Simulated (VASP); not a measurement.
OSZICAR of a VASP run on MoS₂ (space group R3m):

**OSZICAR**
```
       N       E                     dE             d eps       ncg     rms          rms(c)
DAV:   1     0.126288154041E+03    0.12629E+03   -0.10634E+04  6170   0.124E+03
DAV:   2    -0.140445977312E+02   -0.14033E+03   -0.14033E+03  6164   0.321E+02
DAV:   3    -0.231065481478E+02   -0.90620E+01   -0.90620E+01  6301   0.611E+01
DAV:   4    -0.233193734598E+02   -0.21283E+00   -0.21283E+00  5944   0.979E+00
DAV:   5    -0.233282022584E+02   -0.88288E-02   -0.88288E-02  6677   0.146E+00    0.236E+01
DAV:   6    -0.222136475687E+02    0.11146E+01   -0.18961E+01  5674   0.303E+01    0.103E+01
DAV:   7    -0.219025650331E+02    0.31108E+00   -0.62018E+00  5713   0.161E+01    0.534E+00
DAV:   8    -0.218284310003E+02    0.74134E-01   -0.55708E-01  5964   0.600E+00    0.179E+00
DAV:   9    -0.218313905843E+02   -0.29596E-02   -0.73291E-02  7637   0.162E+00    0.773E-01
DAV:  10    -0.218297377424E+02    0.16528E-02   -0.25172E-02  5944   0.116E+00    0.971E-02
DAV:  11    -0.218297734188E+02   -0.35676E-04   -0.15613E-03  6399   0.289E-01    0.632E-02
DAV:  12    -0.218298194142E+02   -0.45995E-04   -0.26039E-04  5049   0.138E-01    0.237E-02
DAV:  13    -0.218298205853E+02   -0.11710E-05   -0.13438E-05  6513   0.243E-02    0.120E-02
DAV:  14    -0.218298222610E+02   -0.16757E-05   -0.92228E-06  5864   0.214E-02    0.942E-03
DAV:  15    -0.218298222082E+02    0.52830E-07   -0.12354E-06  2522   0.962E-03
   1 F= -.21829822E+02 E0= -.21829822E+02  d E =-.101975-132
```

Problem. Which electronic solver shows in the log?

Solution. It is blocked Davidson (ALGO = Normal, or the opening steps of other solvers). The INCAR had ALGO = Normal.

Problem. Can the final energy be trusted as converged?

Solution. The calculation finished and met its thresholds. It stopped with EDIFF = 1E-6, NELM = 100 (PBE GGA, plane waves, VASP's PBE PAW potentials (set 64)).

The structure comes from a computed database's MoS2 entry; how it stands against other phases isn't given here. The cell was not relaxed at this level. The run is one of a series of settings (NBANDS = 13 against the base run), some of them coarse on purpose. VASP warned that the highest band is occupied. For the total energy of this semiconductor that is harmless, since its 26 electrons just fill the 13 bands, but a band gap can't be read without empty bands.
